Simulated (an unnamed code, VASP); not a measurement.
# Ru ((10-11) twin boundary in hcp Ru): VASP beside the unnamed code, part 2 of 2

One calculation is typed for both programs; each brings its own data sets. How far apart do they land? Of the first pair: The structure shown is the start of the unnamed-code relaxation below; VASP solves that cell, so the two are compared at the walk's first step.

VASP 6.6.1 and the unnamed code.

So far. Step 3 (VASP: single point, PBE, start cell, pair 1): The run ends at a pressure of -4.05 GPa, with forces up to 0.61 eV/Å.

## (6) VASP: single point, PBE, relaxed atoms in a fixed cell, pair 2

Level of this step: PBE; plane waves and PAW (Ru_pv) (VASP).

The same cell, functional, mesh and smearing now go to VASP, with its own data sets.

INCAR

```
SYSTEM = Ru
PREC = Accurate
ENCUT = 400
EDIFF = 1E-06
NELM = 120
ISMEAR = -1
SIGMA = 0.1
LREAL = Auto
ALGO = Normal
GGA = PE
NBANDS = 324
LASPH = .TRUE.
LORBIT = 11
LWAVE = .FALSE.
LCHARG = .FALSE.
ISIF = 2
GGA_COMPAT = .FALSE.
KPAR = 4
```

POSCAR

```
Ru
1.0
    5.0684900000      0.0000000000      0.0000000000
    1.4543200000      5.2316200000      0.0000000000
    0.0000000000      0.0000000000     21.2586600000
Ru
40
Direct
    0.2125850000      0.1347800000      0.9889200000
    0.9059200000      0.9611750000      0.0709200000
    0.4444050000      0.3264500000      0.0865600000
    0.1397175000      0.1528500000      0.1703900000
    0.6782575000      0.0179350000      0.1860500000
    0.3713900000      0.3443575000      0.2680200000
    0.9026050000      0.2119225000      0.2872900000
    0.6091125000      0.0355500000      0.3785200000
    0.1485150000      0.4004225000      0.3784800000
    0.9027550000      0.2117700000      0.4696900000
    0.6814200000      0.2671900000      0.9696900000
    0.4356600000      0.0785375000      0.8784800000
    0.9750625000      0.4434100000      0.8785200000
    0.6815700000      0.2670375000      0.7872900000
    0.2127850000      0.1346025000      0.7680200000
    0.9059175000      0.4610250000      0.6860500000
    0.4444575000      0.3261100000      0.6703900000
    0.1397700000      0.1525100000      0.5865600000
    0.6782550000      0.5177850000      0.5709200000
    0.3715900000      0.3441800000      0.4889200000
    0.2125850000      0.6347800000      0.9889200000
    0.9059200000      0.4611750000      0.0709200000
    0.4444050000      0.8264500000      0.0865600000
    0.1397175000      0.6528500000      0.1703900000
    0.6782575000      0.5179350000      0.1860500000
    0.3713900000      0.8443575000      0.2680200000
    0.9026050000      0.7119225000      0.2872900000
    0.6091125000      0.5355500000      0.3785200000
    0.1485150000      0.9004225000      0.3784800000
    0.9027550000      0.7117700000      0.4696900000
    0.6814200000      0.7671900000      0.9696900000
    0.4356600000      0.5785375000      0.8784800000
    0.9750625000      0.9434100000      0.8785200000
    0.6815700000      0.7670375000      0.7872900000
    0.2127850000      0.6346025000      0.7680200000
    0.9059175000      0.9610250000      0.6860500000
    0.4444575000      0.8261100000      0.6703900000
    0.1397700000      0.6525100000      0.5865600000
    0.6782550000      0.0177850000      0.5709200000
    0.3715900000      0.8441800000      0.4889200000
```

KPOINTS

```
Automatic mesh
0
Gamma
5 5 1
0 0 0
```

Potentials, in the order of the species: Ru_pv (PBE family, release 64).

Started as:

```sh
mpirun -np 4 vasp_std
```

The program printed:

```text
[... set-up lines as in an earlier step ...]
 entering main loop
       N       E                     dE             d eps       ncg     rms          rms(c)
DAV:   1     0.674990352365E+04    0.67499E+04   -0.29069E+05  8728   0.159E+03
DAV:   2    -0.271928948162E+02   -0.67771E+04   -0.66016E+04  8628   0.553E+02
DAV:   3    -0.370939927362E+03   -0.34375E+03   -0.32138E+03 11316   0.113E+02
DAV:   4    -0.393975483897E+03   -0.23036E+02   -0.22295E+02 10704   0.209E+01
[...]
DAV:  18    -0.367570276866E+03    0.68385E-05   -0.25125E-05 11016   0.218E-02    0.101E-02
DAV:  19    -0.367570272509E+03    0.43570E-05   -0.18590E-06  6056   0.554E-03    0.334E-03
DAV:  20    -0.367570271552E+03    0.95619E-06   -0.60058E-07  5184   0.268E-03
   1 F= -.36757027E+03 E0= -.36692077E+03  d E =-.129900E+01
```

From OUTCAR (step 6):

```text
  Total      -11.0851429     -9.8980830    -39.5227378      0.4664512      0.0000000      0.0000000
  in kB      -31.5065759    -28.1326732   -112.3328900      1.3257637      0.0000000      0.0000000
  external PRESSURE =     -57.3240464 kB  Pullay stress =       0.0000000 kB

 POSITION                                       TOTAL-FORCE (eV/Angst)
 -----------------------------------------------------------------------------------
      1.27350      0.70512     21.02311         0.014088     -0.009571      0.009925
      5.98950      5.02850      1.50766        -0.002806     -0.004908      0.017623
      2.72723      1.70786      1.84015        -0.001408      0.001518      0.009940
      0.93045      0.79965      3.62226         0.002188     -0.010211     -0.005849
      3.46382      0.09383      3.95517        -0.001009      0.009535     -0.019667
      2.38319      1.80155      5.69775        -0.008974      0.009559     -0.006031
      4.88305      1.10870      6.10740         0.011531     -0.005705      0.000312
      3.13898      0.18598      8.04683         0.004076     -0.000901     -0.002647
      1.33509      2.09486      8.04598        -0.008405      0.004172     -0.000359
      4.88359      1.10790      9.98498         0.011716     -0.004987     -0.003248
      3.84235      1.39784     20.61431        -0.011716      0.004987     -0.003248
      2.32236      0.41088     18.67531         0.008405     -0.004172     -0.000359
      5.58695      2.31975     18.67616        -0.004076      0.000901     -0.002647
      3.84289      1.39704     16.73673        -0.011531      0.005705      0.000312
[...]
-----------------------------------------------------------------------------------
    total drift:                                0.000401      0.000080     -0.003609

  FREE ENERGIE OF THE ION-ELECTRON SYSTEM (eV)
  ---------------------------------------------------
  free  energy   TOTEN  =      -367.5702715523 eV

  energy  without entropy=     -366.2712747423  energy(sigma->0) =     -366.92077315

[... 1 part as in an earlier step ...]

[... 1 further part left out ...]
[key lines of the parts left out:]
E-fermi :  12.1898
```

The run ends at a pressure of -5.73 GPa, with forces up to 0.022 eV/Å.

## (7) Comparison

What differs besides the data sets and the points named for the pairs above, as far as they apply: the data sets hold 640 valence electrons in the unnamed code (on its default PAW (the set named soft_2) files) and 560 in VASP. Total energies have different zeros and are not compared.

The largest component of a force difference here is 2 meV/Å.

## (8) Summary of results

| Item | Value |
| --- | --- |
| r.m.s. force difference (single point, PBE, start cell, pair 1) | 0.67 % of the r.m.s. force |
| r.m.s. force difference (single point, PBE, relaxed atoms in a fixed cell, pair 2) | 0.99 meV/Å |

**Reading.** The r.m.s. force difference is 0.67 % of the r.m.s. force (single point, PBE, start cell, pair 1), within the 3 % picked in this series as the mark of a large difference. The data sets hold unlike numbers of valence electrons (640 in the unnamed code and 560 in VASP), so part of the differences may come from the potentials. Such differences can come from data sets, numerical settings and the points named under the comparisons, not from the functional's error against experiment.

[Lines on the potential files, build, host, timing and source positions are cut from VASP's logs without a mark.]

[Logs are printed without paths, hosts, clocks, repeated set-up lines and the standing remarks that a program may print on its own settings, such as how far it seeks lower states.]

[Hosts, paths, dates, database ids (printed as entryN), source tags and the programs' standing remarks are cut or masked in the printed files.]

[VASP runs that did not converge can be left out without a line of their own.]
